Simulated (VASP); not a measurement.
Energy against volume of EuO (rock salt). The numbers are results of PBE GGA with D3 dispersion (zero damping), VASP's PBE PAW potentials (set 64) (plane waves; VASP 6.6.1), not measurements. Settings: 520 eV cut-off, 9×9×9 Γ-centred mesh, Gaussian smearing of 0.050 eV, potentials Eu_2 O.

The 4f electrons are frozen in the core of the lanthanide potential, so 4f levels, which can set the real gap, and their magnetism are missing.

```json
[
 {"V (Å³/atom)": "14.089", "E (eV/atom)": "-6.82091"},
 {"V (Å³/atom)": "14.539", "E (eV/atom)": "-6.83864"},
 {"V (Å³/atom)": "14.989", "E (eV/atom)": "-6.84439"},
 {"V (Å³/atom)": "15.438", "E (eV/atom)": "-6.84003"}
]
```

Problem. Fit these four points and predict the energy of the run at 15.888 Å³/atom.

Solution. A cubic in V^(−2/3), the third-order Birch-Murnaghan form, passes through the four points with V0 = 15.01 Å³/atom and B0 = 119 GPa, and gives -6.8271 eV/atom there. The run gave -6.8272 eV/atom, -0.1 meV/atom from the fit; all five points give B0 = 119 GPa.

The compound is EuO in the rock salt structure. It was relaxed first, which changed the volume by -12 %.
